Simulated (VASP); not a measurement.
# The (0 0 1) face of NbRu in VASP

Aim: model the (0 0 1) face of NbRu by a slab and find how far its highest filled level lies below the vacuum. The start is a cell from a database of measured crystal structures.

Program: VASP 6.6.1. Level of theory: r2SCAN; plane waves and PAW (Ru_pv, Nb_sv). Results are calculated unless marked as measured.

## 1. Starting point

The structure is tetragonal, space group P4/mmm (No. 123). Conventional cell: a = 3.000 Å, b = 3.000 Å, c = 3.380 Å, α = 90.00°, β = 90.00°, γ = 90.00°. Ru has 8 Nb at 2.71 Å and 4 Ru at 3.00 Å nearest. Nb has 8 Ru at 2.71 Å and 4 Nb at 3.00 Å nearest. Farther neighbours are not listed.

## 2. The bulk reference

The surface energy counts from the bulk crystal, run with the slab's cutoff and functional on a dense mesh.

Input file INCAR:

```
SYSTEM = NbRu
PREC = Normal
ENCUT = 300
EDIFF = 1E-05
NELM = 120
ISMEAR = 1
SIGMA = 0.1
LREAL = .FALSE.
ALGO = Normal
METAGGA = R2SCAN
LASPH = .TRUE.
NBANDS = 19
LORBIT = 11
LWAVE = .FALSE.
LCHARG = .FALSE.
KPAR = 2
```

Input file POSCAR:

```
NbRu
1.0
    3.0000000000      0.0000000000      0.0000000000
    0.0000000000      3.0000000000      0.0000000000
    0.0000000000      0.0000000000      3.3800000000
Ru Nb
1 1
Direct
    0.5000000000      0.5000000000      0.5000000000
    0.0000000000      0.0000000000      0.0000000000
```

Input file KPOINTS:

```
Automatic mesh
0
Gamma
14 14 12
0 0 0
```

Potentials, in the order of the species: Ru_pv and Nb_sv (PBE family, release 64).

Launch:

```console
mpirun -np 2 vasp_std
```

What it wrote:

```text
[banner, memory and clock lines left out]
running    2 mpi-ranks, on    1 nodes
 distrk:  each k-point on    1 cores,    2 groups
 distr:  one band on    1 cores,    1 groups

 POSCAR found type information on POSCAR RuNb
 POSCAR found :  2 types and       2 ions
|                                                                             |
|               ----> ADVICE to this user running VASP <----                  |
|                                                                             |
|     You enforced a specific xc type in the INCAR file but a different       |
|     [... a line on the potential file left out ...]
|     I HOPE YOU KNOW WHAT YOU ARE DOING!                                     |
|                                                                             |

 LDA part: xc-table for (None), standard interpolation
 POSCAR, INCAR and KPOINTS ok, starting setup
 FFT: planning ... GRIDC
 FFT: planning ... GRID_SOFT
 FFT: planning ... GRID
 WAVECAR not read
 entering main loop
       N       E                     dE             d eps       ncg     rms          rms(c)
DAV:   1     0.167596016480E+03    0.16760E+03   -0.12253E+04  9792   0.105E+03
DAV:   2    -0.553769767876E+02   -0.22297E+03   -0.21860E+03 11225   0.412E+02
DAV:   3    -0.623552922135E+02   -0.69783E+01   -0.67944E+01 13597   0.671E+01
DAV:   4    -0.626600785769E+02   -0.30479E+00   -0.30314E+00 13869   0.119E+01
DAV:   5    -0.626683276079E+02   -0.82490E-02   -0.82414E-02 14159   0.167E+00    0.181E+01
DAV:   6    -0.508744406660E+02    0.11794E+02   -0.95202E+00 11992   0.305E+01    0.351E+00
DAV:   7    -0.508778953470E+02   -0.34547E-02   -0.42990E+00 13728   0.122E+01    0.447E+00
DAV:   8    -0.507116313817E+02    0.16626E+00   -0.96985E-01 10105   0.625E+00    0.119E+00
DAV:   9    -0.507254022517E+02   -0.13771E-01   -0.60705E-02 10761   0.238E+00    0.503E-01
DAV:  10    -0.507252894911E+02    0.11276E-03   -0.57178E-03 13901   0.678E-01    0.209E-01
DAV:  11    -0.507254942128E+02   -0.20472E-03   -0.16188E-03 10671   0.337E-01    0.517E-02
DAV:  12    -0.507254524729E+02    0.41740E-04   -0.13353E-04 11820   0.951E-02    0.164E-02
DAV:  13    -0.507254511127E+02    0.13602E-05   -0.59224E-06  6407   0.230E-02
   1 F= -.50725451E+02 E0= -.50725439E+02  d E =-.375851E-04
```

The job ended after 38 s (2 MPI ranks of AMD EPYC 9R14 (Zen 4), shared host; peak memory 0.28 GiB; 75 s of CPU time).

The logs omit lines about the potential files and the build; timing stands in the text.

From OUTCAR (step 2):

```text
ion  position               nearest neighbor table
   1  0.500  0.500  0.500-   2 2.71   2 2.71   2 2.71   2 2.71   2 2.71   2 2.71   2 2.71   2 2.71

  LATTYP: Found a simple tetragonal cell.
 ALAT       =     3.0000000000
 C/A-ratio  =     1.1266666667

 Subroutine GETGRP returns: Found 16 space group operations
 (whereof 16 operations were pure point group operations)

The static configuration has the point symmetry D_4h.

 Found    252 irreducible k-points:

   k-points           NKPTS =    252   k-points in BZ     NKDIM =    252   number of bands    NBANDS=     19

   dimension x,y,z NGX =    14 NGY =   14 NGZ =   14
   dimension x,y,z NGXF=    28 NGYF=   28 NGZF=   28

   ENCUT  =  300.0 eV  22.05 Ry    4.70 a.u.   4.24  4.24  4.77*2*pi/ulx,y,z

   NELECT =      27.0000    total number of electrons

 k-points in reciprocal lattice and weights: Automatic mesh
   0.00000000  0.00000000  0.00000000       0.000
   0.07142857  0.00000000  0.00000000       0.002
   0.14285714  0.00000000  0.00000000       0.002
   0.21428571  0.00000000  0.00000000       0.002
   0.28571429  0.00000000  0.00000000       0.002
   0.35714286  0.00000000  0.00000000       0.002
   0.42857143  0.00000000  0.00000000       0.002
   0.50000000  0.00000000  0.00000000       0.001
   0.07142857  0.07142857  0.00000000       0.002
[...]
0.50000000  0.42857143  0.50000000       0.002
   0.50000000  0.50000000  0.50000000       0.000

 average (electrostatic) potential at core
       1 -71.9081       2 -81.3435

 E-fermi :  13.0333

 k-point     1 :       0.0000    0.0000    0.0000
  band No.  band energies     occupation
    ...
      9       6.8172      2.00000
     10       7.0828      2.00000
     11      10.5143      2.00000
     12      10.5143      2.00000
     13      11.5637      2.00000
     14      13.3393     -0.00013
     15      14.9128     -0.00000
     16      17.0239      0.00000
     17      17.1771      0.00000
     18      17.1771      0.00000
    ...

 k-point     2 :       0.0714    0.0000    0.0000
  band No.  band energies     occupation
    ...
      9       6.9006      2.00000
     10       7.1822      2.00000
     11      10.4847      2.00000
     12      10.5599      2.00000
     13      11.5248      2.00000
     14      13.3687     -0.00002
     15      14.8337     -0.00000
     16      16.5908      0.00000
     17      16.7306      0.00000
     18      17.0875      0.00000
    ...

 k-point     3 :       0.1429    0.0000    0.0000
  band No.  band energies     occupation
    ...
      9       7.1248      2.00000
     10       7.4841      2.00000
     11      10.4105      2.00000
     12      10.6936      2.00000
     13      11.4218      2.00000
     14      13.3742     -0.00002
     15      14.6938     -0.00000
     16      15.5132      0.00000
     17      16.0388      0.00000
     18      16.8326      0.00000
    ...

  Total        1.9303381      1.9303381      1.5988538      0.0000000      0.0000000      0.0000000
  in kB      101.6681123    101.6681123     84.2093140      0.0000000      0.0000000      0.0000000
  external PRESSURE =      95.8485129 kB  Pullay stress =       0.0000000 kB

  energy-cutoff  :      300.00
  volume of cell :       30.42
      direct lattice vectors                 reciprocal lattice vectors
     3.000000000  0.000000000  0.000000000     0.333333333  0.000000000  0.000000000
     0.000000000  3.000000000  0.000000000     0.000000000  0.333333333  0.000000000
     0.000000000  0.000000000  3.380000000     0.000000000  0.000000000  0.295857988

 POSITION                                       TOTAL-FORCE (eV/Angst)
 -----------------------------------------------------------------------------------
      1.50000      1.50000      1.69000         0.000000      0.000000      0.000000
      0.00000      0.00000      0.00000         0.000000      0.000000      0.000000
 -----------------------------------------------------------------------------------
    total drift:                                0.000000     -0.000000     -0.000000

  FREE ENERGIE OF THE ION-ELECTRON SYSTEM (eV)
  ---------------------------------------------------
  free  energy   TOTEN  =       -50.7254511127 eV

  energy  without entropy=      -50.7254135276  energy(sigma->0) =      -50.72543858

 total charge
# of ion       s       p       d       tot
------------------------------------------
    1        0.428   6.283   6.075  12.785
    2        2.224   6.048   2.371  10.644
--------------------------------------------------
tot          2.652  12.331   8.446  23.429

[... 3 further parts left out ...]
```

This run has no spin polarisation. Its electron count is odd, so without a moment it is a metal by construction. The PAW data sets were made with PBE, which is usual practice but a small mismatch for other functionals.

Numbers from this step:

* electronic cycles: 13
* electrons: 27
* free energy (TOTEN): -50.7255 eV
* Fermi energy: 13.03 eV
* labelled metallic, from the levels on this mesh: yes

Energy at zero smearing: -50.72544 eV.

(Continued in part 2 of 4.)

[Lines on the potential files, build, host, timing and source positions are cut from VASP's logs without a mark.]

[Logs are printed without paths, hosts, clocks, repeated set-up lines and the standing remarks that a program may print on its own settings, such as how far it seeks lower states.]

[Hosts, paths, dates, database ids (printed as entryN), source tags and the programs' standing remarks are cut or masked in the printed files.]

[In band tables of VASP the shares of atoms and orbitals are scaled to a sum of 1 inside the atoms' spheres.]

[Runs that stopped without an error message from VASP are left out.]
